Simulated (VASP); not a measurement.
Calculation: r2SCAN meta-GGA, VASP's PBE PAW potentials (set 64) (plane waves; VASP).

VASP input:

KPOINTS:
```
Automatic mesh
0
Gamma
20 20 20
0 0 0
```

**POSCAR**
```
Mn
1
   -0.0000000000     1.7517514719     1.7517514719
    1.7517514719     0.0000000000     1.7517514719
    1.7517514719     1.7517514719    -0.0000000000
Mn
1
Direct
  0.0000000000   0.0000000000   1.0000000000
```

INCAR:
```
ALGO=Normal
EDIFF=1E-7
ENCUT=400
ISIF=2
ISMEAR=-5
ISPIN=2
LASPH=T
LCHARG=F
LMAXMIX=4
LMIXTAU=T
LORBIT=11
LREAL=F
LWAVE=F
MAGMOM=1.0
METAGGA=R2SCAN
NEDOS=601
NELM=100
PREC=Accurate
SYSTEM=Mn
```

File KPOINTS_OPT:
```
k-points along high-symmetry lines
10
Line-mode
Reciprocal
  0.000000   0.000000   0.000000 ! GAMMA
  0.500000   0.000000   0.500000 ! X

  0.500000   0.000000   0.500000 ! X
  0.625000   0.250000   0.625000 ! U

  0.375000   0.375000   0.750000 ! K
  0.000000   0.000000   0.000000 ! GAMMA

  0.000000   0.000000   0.000000 ! GAMMA
  0.500000   0.500000   0.500000 ! L

  0.500000   0.500000   0.500000 ! L
  0.500000   0.250000   0.750000 ! W

  0.500000   0.250000   0.750000 ! W
  0.500000   0.000000   0.500000 ! X
```

POTCAR, in this order: Mn_pv (PBE.64 set). Program: vasp_std.

Output of the run:

OUTCAR:
```
 ion  position               nearest neighbor table
   1  0.000  0.000  0.000-
  LATTYP: Found a face centered cubic cell.
 ALAT       =     3.5035029438
 Subroutine PRICEL returns:
 Original cell was already a primitive cell.
 Subroutine GETGRP returns: Found 48 space group operations
The static configuration has the point symmetry O_h .
The dynamic configuration has the point symmetry O_h .
The overall configuration has the point symmetry O_h .
 Subroutine INISYM returns: Found 48 space group operations
 Subroutine IBZKPT returns following result:
 Found    256 irreducible k-points:

 Following reciprocal coordinates:
            Coordinates               Weight
  0.000000  0.000000  0.000000      1.000000
  0.050000  0.000000  0.000000      8.000000
  0.100000  0.000000  0.000000      8.000000
  0.150000  0.000000  0.000000      8.000000
  0.200000  0.000000  0.000000      8.000000
  0.250000  0.000000  0.000000      8.000000
  0.300000  0.000000  0.000000      8.000000
  0.350000  0.000000  0.000000      8.000000
  0.400000  0.000000  0.000000      8.000000
...
```

### OSZICAR
```
       N       E                     dE             d eps       ncg     rms          rms(c)
DAV:   1     0.579664820950E+02    0.57966E+02   -0.73149E+03 11607   0.137E+03
DAV:   2    -0.172434434281E+02   -0.75210E+02   -0.72641E+02 11399   0.303E+02
DAV:   3    -0.183836921807E+02   -0.11402E+01   -0.11357E+01 12392   0.455E+01
DAV:   4    -0.183917570044E+02   -0.80648E-02   -0.80626E-02 12263   0.366E+00
DAV:   5    -0.183918796697E+02   -0.12267E-03   -0.12263E-03 12209   0.457E-01    0.155E+01
DAV:   6    -0.140735435237E+02    0.43183E+01   -0.11301E+01 11768   0.677E+01    0.516E+00
DAV:   7    -0.142849817731E+02   -0.21144E+00   -0.12196E+00 12350   0.218E+01    0.210E+00
DAV:   8    -0.142714841376E+02    0.13498E-01   -0.28239E-02 11507   0.295E+00    0.978E-01
DAV:   9    -0.142768417853E+02   -0.53576E-02   -0.52552E-02 12149   0.381E+00    0.595E-01
DAV:  10    -0.142762856742E+02    0.55611E-03   -0.40670E-03 11546   0.954E-01    0.409E-01
DAV:  11    -0.142762029575E+02    0.82717E-04   -0.66341E-03 12194   0.162E+00    0.229E-01
DAV:  12    -0.142771879295E+02   -0.98497E-03   -0.19717E-03 12149   0.632E-01    0.160E-01
DAV:  13    -0.142771958433E+02   -0.79139E-05   -0.24306E-03 12170   0.706E-01    0.839E-02
DAV:  14    -0.142771859813E+02    0.98621E-05   -0.57710E-04 12371   0.324E-01    0.389E-02
DAV:  15    -0.142771826376E+02    0.33437E-05   -0.31930E-05 11693   0.664E-02    0.255E-02
DAV:  16    -0.142772070081E+02   -0.24371E-04   -0.19362E-05 12455   0.585E-02    0.141E-02
DAV:  17    -0.142771970807E+02    0.99274E-05   -0.91363E-06 12011   0.560E-02    0.263E-03
DAV:  18    -0.142771979762E+02   -0.89553E-06   -0.32297E-07 11456   0.916E-03    0.117E-03
DAV:  19    -0.142772004403E+02   -0.24641E-05   -0.81373E-08  6913   0.387E-03    0.495E-04
DAV:  20    -0.142772011671E+02   -0.72682E-06   -0.25888E-08  5731   0.201E-03    0.138E-04
DAV:  21    -0.142772012601E+02   -0.93006E-07   -0.25547E-09  5671   0.675E-04
   1 F= -.14277201E+02 E0= -.14277201E+02  d E =0.000000E+00  mag=     0.9173
       N       E                     dE             ncg
```

**OUTCAR**
```
------------------------ aborting loop because EDIFF is reached ----------------------------------------
  FORCE on cell =-STRESS in cart. coord.  units (eV):
  Direction    XX          YY          ZZ          XY          YZ          ZX
  --------------------------------------------------------------------------------------
  Total       -0.0627046     -0.0627046     -0.0627046      0.0000000     -0.0000000     -0.0000000
  in kB       -9.3446348     -9.3446348     -9.3446348      0.0000000     -0.0000000     -0.0000000
  external PRESSURE =      -9.3446348 kB  Pullay stress =       0.0000000 kB
  volume of cell :       10.75
      direct lattice vectors                 reciprocal lattice vectors
     0.000000000  1.751751472  1.751751472    -0.285428617  0.285428617  0.285428617
     1.751751472  0.000000000  1.751751472     0.285428617 -0.285428617  0.285428617
     1.751751472  1.751751472  0.000000000     0.285428617  0.285428617 -0.285428617
 POSITION                                       TOTAL-FORCE (eV/Angst)
 -----------------------------------------------------------------------------------
      0.00000      0.00000      0.00000         0.000000      0.000000      0.000000
 -----------------------------------------------------------------------------------
    total drift:                                0.000000      0.000000      0.000000
  FREE ENERGIE OF THE ION-ELECTRON SYSTEM (eV)
  ---------------------------------------------------
  free  energy   TOTEN  =       -14.2772012601 eV

  energy  without entropy=      -14.2772012601  energy(sigma->0) =      -14.27720126

 total charge

# of ion       s       p       d       tot
------------------------------------------
    1        0.462   6.420   5.125  12.007

 magnetization (x)

# of ion       s       p       d       tot
------------------------------------------
    1       -0.002  -0.009   0.931   0.920
```
(Selected blocks of OUTCAR.)

### OUTCAR
```
 val. band max:       10.3387718203   @ k =  -0.4500   0.0500   0.0000

 cond. band min:      10.2867450907   @ k =  -0.3000   0.1000   0.0000


 Fermi energy:        10.2917239507

 spin component 1

 k-point     1 :       0.0000    0.0000    0.0000
  band No.  band energies     occupation
      1     -39.5905      1.00000
      2     -39.5905      1.00000
      3     -39.5902      1.00000
      4       1.5945      1.00000
      5       8.9609      1.00000
      6       8.9609      1.00000
      7       8.9609      1.00000
      8      10.0420      1.00000
      9      10.0420      1.00000
     10      32.4377      0.00000
     11      37.3556      0.00000

 k-point     2 :       0.0500    0.0000    0.0000
  band No.  band energies     occupation
      1     -39.6098      1.00000
      2     -39.5929      1.00000
      3     -39.5927      1.00000
      4       1.7050      1.00000
      5       8.9142      1.00000
      6       8.9952      1.00000
      7       8.9953      1.00000
      8      10.0252      1.00000
      9      10.0252      1.00000
     10      32.4373      0.00000
     11      37.2268      0.00000

 k-point     3 :       0.1000    0.0000    0.0000
  band No.  band energies     occupation
      1     -39.6663      1.00000
      2     -39.6002      1.00000
      3     -39.5999      1.00000
      4       2.0303      1.00000
      5       8.7850      1.00000
      6       9.0801      1.00000
      7       9.0802      1.00000
      8       9.9929      1.00000
      9       9.9930      1.00000
     10      32.2744      0.00000
     11      35.4935      0.00000

 k-point     4 :       0.1500    0.0000    0.0000
  band No.  band energies     occupation
      1     -39.7545      1.00000
      2     -39.6115      1.00000
      3     -39.6113      1.00000
      4       2.5490      1.00000
      5       8.6075      1.00000
      6       9.1533      1.00000
      7       9.1535      1.00000
...
```

The moments were started parallel, and other spin orders were not tried in this run. For a metal the tetrahedron method with Blöchl corrections gives inexact stress and forces.

The structure comes from a measured Mn entry (Fm-3m) of the Crystallography Open Database, whose conditions weren't checked. It was relaxed first.
